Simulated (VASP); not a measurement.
# BaThO3 (Pm-3m) in VASP: notebook

Runs on BaThO3. Level: PBE. Tasks: single point, relaxation of the atoms.

All numbers are computed with VASP 6.6.1; they aren't measurements. Logs are shortened: lines on timing, memory, paths and dates and some standing lists are left out, and cuts for length are marked.

### Step 1. The structure

The structure is cubic, space group Pm-3m (No. 221). The conventional cell has a = 4.593 Å, b = 4.593 Å, c = 4.593 Å, α = 90.00°, β = 90.00°, γ = 90.00°. Around Ba (site symmetry m-3m) lie 12 O at 3.25 Å. Th (site symmetry m-3m) is surrounded by 6 O at 2.30 Å. O (site symmetry 4/mmm) is surrounded by 2 Th at 2.30 Å.

The cell comes from a database or a generator and needn't be the stable form of this composition.

### Step 2. Single point, PBE

The input, INCAR:

```
PREC = Accurate ; ENCUT = 520
EDIFF = 1E-7 ; ISMEAR = 0
SIGMA = 0.05 ; LREAL = False
LASPH = True ; NELM = 100
ALGO = Normal ; ISIF = 2
LWAVE = False ; LCHARG = False
GGA = PE ; NBANDS = 28
```

The input, KPOINTS:

```
regular mesh
0
Gamma
  6 6 6
```

The input, POSCAR:

```
BaThO3
1.0
    4.5928689850      0.0000000000      0.0000000000
    0.0000000000      4.5928689850      0.0000000000
    0.0000000000      0.0000000000      4.5928689850
Ba Th O
1 1 3
Direct
    0.0000000000      0.0000000000      0.0000000000
    0.5000000000      0.5000000000      0.5000000000
    0.0000000000      0.5000000000      0.5000000000
    0.5000000000      0.5000000000      0.0000000000
    0.5000000000      0.0000000000      0.5000000000
```

Potentials or basis: VASP PAW PBE potentials, release 64 (Ba_sv, Th, O).

The run is started by

```bash
$ cat potpaw_PBE.64/Ba_sv/POTCAR potpaw_PBE.64/Th/POTCAR potpaw_PBE.64/O/POTCAR > POTCAR
$ mpirun -np 1 vasp_std > vasp.out
```

OUTCAR:

```text
PREC = Accurate
   ENCUT = 520
   EDIFF = 1E-7
   ISMEAR = 0
   LREAL = False
   LASPH = True
   NELM = 100
   ISIF = 2
   GGA = PE

 ion  position               nearest neighbor table
   1  0.000  0.000  0.000-   3 3.25   4 3.25   5 3.25   3 3.25   5 3.25   3 3.25   4 3.25   3 3.25
                             4 3.25   5 3.25   5 3.25   4 3.25   2 3.98   2 3.98   2 3.98   2 3.98
   2  0.500  0.500  0.500-   3 2.30   4 2.30   5 2.30   4 2.30   5 2.30   3 2.30   1 3.98   1 3.98
                             1 3.98   1 3.98   1 3.98   1 3.98   1 3.98   1 3.98
   3  0.000  0.500  0.500-   2 2.30   2 2.30   1 3.25   1 3.25   1 3.25   1 3.25
   4  0.500  0.500  0.000-   2 2.30   2 2.30   1 3.25   1 3.25   1 3.25   1 3.25
   5  0.500  0.000  0.500-   2 2.30   2 2.30   1 3.25   1 3.25   1 3.25   1 3.25

  LATTYP: Found a simple cubic cell.
 ALAT       =     4.5928689850

  Lattice vectors:

 A1 = (   4.5928689850,   0.0000000000,   0.0000000000)
 A2 = (   0.0000000000,   4.5928689850,   0.0000000000)
 A3 = (   0.0000000000,   0.0000000000,   4.5928689850)

Analysis of symmetry for initial positions (statically):
=====================================================================
 Subroutine PRICEL returns:
 Original cell was already a primitive cell.

 Routine SETGRP: Setting up the symmetry group for a
 simple cubic supercell.

 Subroutine GETGRP returns: Found 48 space group operations
 (whereof 48 operations were pure point group operations)
 out of a pool of 48 trial point group operations.

The static configuration has the point symmetry O_h .

Analysis of symmetry for dynamics (positions and initial velocities):
=====================================================================
 Subroutine PRICEL returns:
 Original cell was already a primitive cell.

 Routine SETGRP: Setting up the symmetry group for a
 simple cubic supercell.

 Subroutine GETGRP returns: Found 48 space group operations
 (whereof 48 operations were pure point group operations)
 out of a pool of 48 trial point group operations.

The dynamic configuration has the point symmetry O_h .

 Subroutine INISYM returns: Found 48 space group operations
 (whereof 48 operations are pure point group operations),
 and found     1 'primitive' translations

----------------------------------------------------------------------------------------

                                     Primitive cell

  volume of cell :      96.8840

  direct lattice vectors                    reciprocal lattice vectors
     4.592868985  0.000000000  0.000000000     0.217728832  0.000000000  0.000000000
     0.000000000  4.592868985  0.000000000     0.000000000  0.217728832  0.000000000
     0.000000000  0.000000000  4.592868985     0.000000000  0.000000000  0.217728832

  length of vectors
     4.592868985  4.592868985  4.592868985     0.217728832  0.217728832  0.217728832

  position of ions in fractional coordinates (direct lattice)
     0.000000000  0.000000000  0.000000000
     0.500000000  0.500000000  0.500000000
     0.000000000  0.500000000  0.500000000
     0.500000000  0.500000000  0.000000000
     0.500000000  0.000000000  0.500000000

  ion indices of the primitive-cell ions
   primitive index   ion index
                 1           1
                 2           2
                 3           3
                 4           4
                 5           5

----------------------------------------------------------------------------------------

 KPOINTS: regular mesh

Automatic generation of k-mesh.
 Grid dimensions read from file:
 generate k-points for:    6    6    6

 Generating k-lattice:

  Cartesian coordinates                     Fractional coordinates (reciprocal lattice)
     0.036288139  0.000000000  0.000000000     0.166666667  0.000000000  0.000000000
     0.000000000  0.036288139  0.000000000     0.000000000  0.166666667  0.000000000
     0.000000000  0.000000000  0.036288139     0.000000000  0.000000000  0.166666667

  Length of vectors
     0.036288139  0.036288139  0.036288139

  Shift w.r.t. Gamma in fractional coordinates (k-lattice)
     0.000000000  0.000000000  0.000000000

 Subroutine IBZKPT returns following result:
 ===========================================

 Found     20 irreducible k-points:

 Following reciprocal coordinates:
            Coordinates               Weight
  0.000000  0.000000  0.000000      1.000000
  0.166667  0.000000  0.000000      6.000000
  0.333333  0.000000  0.000000      6.000000
  0.500000  0.000000  0.000000      3.000000
  0.166667  0.166667  0.000000     12.000000
  0.333333  0.166667  0.000000     24.000000
[... 12 lines left out ...]
  0.500000  0.500000  0.333333      6.000000
  0.500000  0.500000  0.500000      1.000000
   k-points           NKPTS =     20   k-points in BZ     NKDIM =     20   number of bands    NBANDS=     28
   number of dos      NEDOS =    301   number of ions     NIONS =      5
   total plane-waves  NPLWV =  46656
   dimension x,y,z NGX =    36 NGY =   36 NGZ =   36
   dimension x,y,z NGXF=    72 NGYF=   72 NGZF=   72
   ions per type =               1   1   3
   NGX,Y,Z   is equivalent  to a cutoff of  13.03, 13.03, 13.03 a.u.
   NGXF,Y,Z  is equivalent  to a cutoff of  26.06, 26.06, 26.06 a.u.
 SYSTEM =  unknown system
   PREC   = accura    normal or accurate (medium, high low for compatibility)
   ISTART =      0    job   : 0-new  1-cont  2-samecut
   ICHARG =      2    charge: 1-file 2-atom 10-const
   ISPIN  =      1    spin polarized calculation?
   LNONCOLLINEAR =      F non collinear calculations
   LSORBIT =      F    spin-orbit coupling
   LASPH  =      T    aspherical Exc in radial PAW
   ENCUT  =  520.0 eV  38.22 Ry    6.18 a.u.   8.54  8.54  8.54*2*pi/ulx,y,z
   NELM   =    100;   NELMIN=  2; NELMDL= -5     # of ELM steps
   EDIFF  = 0.1E-06   stopping-criterion for ELM
   LREAL  =      F    real-space projection
   EDIFFG = 0.1E-05   stopping-criterion for IOM
   NSW    =      0    number of steps for IOM
   IBRION =     -1    ionic relax: 0-MD 1-quasi-New 2-CG
   NFREE  =      0    steps in history (QN), initial steepest desc. (CG)
   ISIF   =      2    stress and relaxation
   ISYM   =      2    0-nonsym 1-usesym 2-fastsym
   POTIM  = 0.5000    time-step for ionic-motion
   TEBEG  =    0.0;   TEEND  =   0.0 temperature during run
   PSTRESS=    0.0 pullay stress
   NELECT =      40.0000    total number of electrons
   NUPDOWN=      -1.0000    fix difference up-down
   EMIN   =  10.00;   EMAX   =-10.00  energy-range for DOS
   EFERMI =   0.00;   METHOD = LEGACY
   ISMEAR =     0;   SIGMA  =   0.05  broadening in eV -4-tet -1-fermi 0-gaus
   EFERMI_NEDOS =   21; number of points for ismear=-14 and -15
   IALGO  =     38    algorithm
   IMIX   =      4    mixing-type and parameters
     AMIX     =   0.40;   BMIX     =  1.00
     AMIX_MAG =   1.60;   BMIX_MAG =  1.00
  volume/ion in A,a.u.               =      19.38       130.76
  Fermi-wavevector in a.u.,A,eV,Ry     =   1.219020  2.303613 20.218385  1.486009
  Thomas-Fermi vector in A             =   2.354286
   LORBIT       =      0    0 simple, 1 ext, 2 COOP (PROOUT), +10 PAW based schemes
   GGA     = PE    functional components
   LHFCALC =     F    Hartree Fock is set to
   AEXX    =    0.0000 exact exchange contribution
   IVDW    =     0    specifies the selected vdW correction
   LEPSILON=     F    determine dielectric tensor
   LRPA    =     F    only Hartree local field effects (RPA)
 non-spin polarized calculation
 Gauss-broadening in eV      SIGMA  =   0.05
  energy-cutoff  :      520.00
  volume of cell :       96.88
 maximum number of plane-waves:      2629
 NGX is ok and might be reduce to    36
   NGX = 17   NGY = 17   NGZ = 17

 number of electron      40.0000023 magnetization

 Free energy of the ion-electron system (eV)
  ---------------------------------------------------
  ext. energy  EPLUGINS =         0.00000000
  ---------------------------------------------------
  free energy    TOTEN  =       -40.60169641 eV

  energy without entropy =      -40.60169641  energy(sigma->0) =      -40.60169641

 E-fermi :   3.2311     XC(G=0):  -9.7788

 val. band max:        2.9375282078   @ k =   0.0000   0.0000   0.0000
 cond. band min:       6.1381628456   @ k =   0.0000   0.0000   0.0000
 fundamental gap:      3.2006346379
 Fermi energy:         3.2311084498

 k-point     1 :       0.0000    0.0000    0.0000
  band No.  band energies     occupation
      1     -33.2973      2.00000
      2     -24.1972      2.00000
      3     -13.3217      2.00000
      4     -13.3217      2.00000
      5     -13.1846      2.00000
      6     -12.0058      2.00000
[... 20 lines left out ...]
     27       8.6237      0.00000
     28       9.5534      0.00000

 k-point     2 :       0.1667    0.0000    0.0000
  band No.  band energies     occupation
      1     -33.2945      2.00000
      2     -24.1950      2.00000
      3     -14.0223      2.00000
      4     -13.3195      2.00000
      5     -13.2524      2.00000
      6     -11.9924      2.00000
[... 20 lines left out ...]
     27       8.5487      0.00000
     28       9.4660      0.00000

 k-point     3 :       0.3333    0.0000    0.0000
  band No.  band energies     occupation
      1     -33.2888      2.00000
      2     -24.1905      2.00000
      3     -14.7515      2.00000
      4     -13.3145      2.00000
      5     -13.3050      2.00000
      6     -11.9651      2.00000
[... 20 lines left out ...]
     27       8.2934      0.00000
     28       9.3580      0.00000

 k-point     4 :       0.5000    0.0000    0.0000
  band No.  band energies     occupation
      1     -33.2859      2.00000
      2     -24.1883      2.00000
      3     -15.0103      2.00000
      4     -13.3303      2.00000
      5     -13.3119      2.00000
      6     -11.9512      2.00000
[... 20 lines left out ...]
     27       9.3743      0.00000
     28       9.4038      0.00000

 k-point     5 :       0.1667    0.1667    0.0000
  band No.  band energies     occupation
      1     -33.2916      2.00000
      2     -24.1926      2.00000
      3     -14.0551      2.00000
      4     -13.9980      2.00000
      5     -13.2916      2.00000
      6     -11.9803      2.00000
[... 20 lines left out ...]
     27       8.5511      0.00000
     28       9.4059      0.00000

 k-point     6 :       0.3333    0.1667    0.0000
  band No.  band energies     occupation
      1     -33.2859      2.00000
      2     -24.1878      2.00000
      3     -14.7581      2.00000
      4     -14.0389      2.00000
      5     -13.3045      2.00000
      6     -11.9557      2.00000
[... 339 lines left out ...]
      5     -14.7527      2.00000
      6      -9.4899      2.00000
[... 20 lines left out ...]
     27       8.8645      0.00000
     28       8.8866      0.00000

 k-point    18 :       0.5000    0.3333    0.3333
  band No.  band energies     occupation
      1     -33.2690      2.00000
      2     -24.1721      2.00000
      3     -15.0133      2.00000
      4     -14.7510      2.00000
      5     -14.7432      2.00000
      6      -9.4706      2.00000
[... 20 lines left out ...]
     27       8.7746      0.00000
     28       8.9046      0.00000

 k-point    19 :       0.5000    0.5000    0.3333
  band No.  band energies     occupation
      1     -33.2662      2.00000
      2     -24.1695      2.00000
      3     -15.0074      2.00000
      4     -15.0074      2.00000
      5     -14.7367      2.00000
      6      -9.4493      2.00000
[... 20 lines left out ...]
     27       8.6648      0.00000
     28       9.0163      0.00000

 k-point    20 :       0.5000    0.5000    0.5000
  band No.  band energies     occupation
      1     -33.2633      2.00000
      2     -24.1671      2.00000
      3     -14.9972      2.00000
      4     -14.9972      2.00000
      5     -14.9972      2.00000
      6      -9.4563      2.00000
[... 20 lines left out ...]
     27       8.6158      0.00000
     28       9.4774      0.00000

------------------------ aborting loop because EDIFF is reached ----------------------------------------

  FORCE on cell =-STRESS in cart. coord.  units (eV):
  Direction    XX          YY          ZZ          XY          YZ          ZX
  --------------------------------------------------------------------------------------
  -------------------------------------------------------------------------------------
  Total        0.2847000      0.2847000      0.2847000      0.0000000      0.0000000      0.0000000
  in kB        4.7081016      4.7081016      4.7081016      0.0000000      0.0000000      0.0000000
  external PRESSURE =       4.7081016 kB  Pullay stress =       0.0000000 kB

 VOLUME and BASIS-vectors are now :
 -----------------------------------------------------------------------------
  energy-cutoff  :      520.00
  volume of cell :       96.88
      direct lattice vectors                 reciprocal lattice vectors
     4.592868985  0.000000000  0.000000000     0.217728832  0.000000000  0.000000000
     0.000000000  4.592868985  0.000000000     0.000000000  0.217728832  0.000000000
     0.000000000  0.000000000  4.592868985     0.000000000  0.000000000  0.217728832

 POSITION                                       TOTAL-FORCE (eV/Angst)
 -----------------------------------------------------------------------------------
      0.00000      0.00000      0.00000         0.000000      0.000000      0.000000
      2.29643      2.29643      2.29643         0.000000      0.000000      0.000000
      0.00000      2.29643      2.29643         0.000000      0.000000      0.000000
      2.29643      2.29643      0.00000         0.000000      0.000000      0.000000
      2.29643      0.00000      2.29643         0.000000      0.000000      0.000000
 -----------------------------------------------------------------------------------
    total drift:                                0.000000      0.000000      0.000000

  FREE ENERGIE OF THE ION-ELECTRON SYSTEM (eV)
  ---------------------------------------------------
  free  energy   TOTEN  =       -40.6016964052 eV

  energy  without entropy=      -40.6016964052  energy(sigma->0) =      -40.60169641
```

Wall time 56 s (1 thread of Intel Xeon Platinum 8488C (Sapphire Rapids), shared host); peak memory 0.24 GiB.

What came out:

```yaml
Free_energy: -40.6017 eV
Pressure: 0.5 GPa
Band_gap_on_the_k_mesh: 3.20 eV, direct
```

Caveat: spin-orbit coupling is left out, which moves the levels of the heavy elements. A k mesh can miss the band edges.

(Continued in part 2 of 2.)
